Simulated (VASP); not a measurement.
A convergence study with VASP on CuI (zinc blende): a few settings are varied, all else stays as given below, so the limit is that of these other settings. The cell's lengths are 1 % over those of the tabulated start and one atom is moved, so it is off equilibrium.

```xyz
2
Lattice="0.0000 3.0553 3.0553 3.0553 0.0000 3.0553 3.0553 3.0553 0.0000" Properties=species:S:1:pos:R:3 pbc="T T T"
Cu     0.0000     0.0000     0.0000
I      1.5882     1.5276     1.5276
```

Computed with PBE GGA, VASP's PBE PAW potentials (set 64) (plane waves; VASP). The last row used: LREAL = Auto, 600 eV cut-off, 6×6×6 Γ-centred mesh, Gaussian smearing of 0.050 eV, potentials Cu I.

Gaps are read on the run's mesh, which can miss a band edge.

```json
[
 {"setting": "ENCUT = 300, LREAL = .FALSE., PREC = Normal", "E (eV/atom)": "-2.7793", "pressure (GPa)": "-0.90", "gap on the mesh (eV)": "1.066", "plane waves": "692"},
 {"setting": "ENCUT = 400, LREAL = .FALSE., PREC = Normal", "E (eV/atom)": "-2.7778", "pressure (GPa)": "-0.67", "gap on the mesh (eV)": "1.066", "plane waves": "1056"},
 {"setting": "ENCUT = 500, LREAL = .FALSE., PREC = Normal", "E (eV/atom)": "-2.7775", "pressure (GPa)": "-0.49", "gap on the mesh (eV)": "1.068", "plane waves": "1464"},
 {"setting": "ENCUT = 600, LREAL = .FALSE., PREC = Normal", "E (eV/atom)": "-2.7777", "pressure (GPa)": "-0.47", "gap on the mesh (eV)": "1.068", "plane waves": "1932"},
 {"setting": "ENCUT = 300, LREAL = .FALSE., PREC = Accurate", "E (eV/atom)": "-2.7780", "pressure (GPa)": "-0.96", "gap on the mesh (eV)": "1.066", "plane waves": "692"},
 {"setting": "ENCUT = 400, LREAL = .FALSE., PREC = Accurate", "E (eV/atom)": "-2.7778", "pressure (GPa)": "-0.67", "gap on the mesh (eV)": "1.066", "plane waves": "1056"},
 {"setting": "ENCUT = 500, LREAL = .FALSE., PREC = Accurate", "E (eV/atom)": "-2.7776", "pressure (GPa)": "-0.49", "gap on the mesh (eV)": "1.068", "plane waves": "1464"},
 {"setting": "ENCUT = 600, LREAL = .FALSE., PREC = Accurate", "E (eV/atom)": "-2.7777", "pressure (GPa)": "-0.47", "gap on the mesh (eV)": "1.068", "plane waves": "1932"},
 {"setting": "ENCUT = 300, LREAL = Auto, PREC = Normal", "E (eV/atom)": "-2.7796", "pressure (GPa)": "-0.92", "gap on the mesh (eV)": "1.066", "plane waves": "692"},
 {"setting": "ENCUT = 400, LREAL = Auto, PREC = Normal", "E (eV/atom)": "-2.7780", "pressure (GPa)": "-0.69", "gap on the mesh (eV)": "1.066", "plane waves": "1056"},
 {"setting": "ENCUT = 500, LREAL = Auto, PREC = Normal", "E (eV/atom)": "___", "pressure (GPa)": "___", "gap on the mesh (eV)": "1.068", "plane waves": "1464"},
 {"setting": "ENCUT = 600, LREAL = Auto, PREC = Normal", "E (eV/atom)": "-2.7781", "pressure (GPa)": "-0.38", "gap on the mesh (eV)": "1.068", "plane waves": "1932"},
 {"setting": "ENCUT = 300, LREAL = Auto, PREC = Accurate", "E (eV/atom)": "-2.7781", "pressure (GPa)": "-0.95", "gap on the mesh (eV)": "1.066", "plane waves": "692"},
 {"setting": "ENCUT = 400, LREAL = Auto, PREC = Accurate", "E (eV/atom)": "-2.7780", "pressure (GPa)": "-0.67", "gap on the mesh (eV)": "1.066", "plane waves": "1056"},
 {"setting": "ENCUT = 500, LREAL = Auto, PREC = Accurate", "E (eV/atom)": "-2.7782", "pressure (GPa)": "-0.51", "gap on the mesh (eV)": "1.068", "plane waves": "1464"},
 {"setting": "ENCUT = 600, LREAL = Auto, PREC = Accurate", "E (eV/atom)": "-2.7783", "pressure (GPa)": "-0.44", "gap on the mesh (eV)": "1.068", "plane waves": "1932"}
]
```

Problem. Complete the blanks.

Solution. 
- ENCUT = 500, LREAL = Auto, PREC = Normal, E (eV/atom): -2.7784
- ENCUT = 500, LREAL = Auto, PREC = Normal, pressure (GPa): -0.48

Left out are rungs that failed or repeat a setting and relaxations that didn't move; long series are thinned to 24 rows.

The compound is CuI in the zinc blende structure. The cell was not relaxed at this level, it is distorted from the ideal structure.
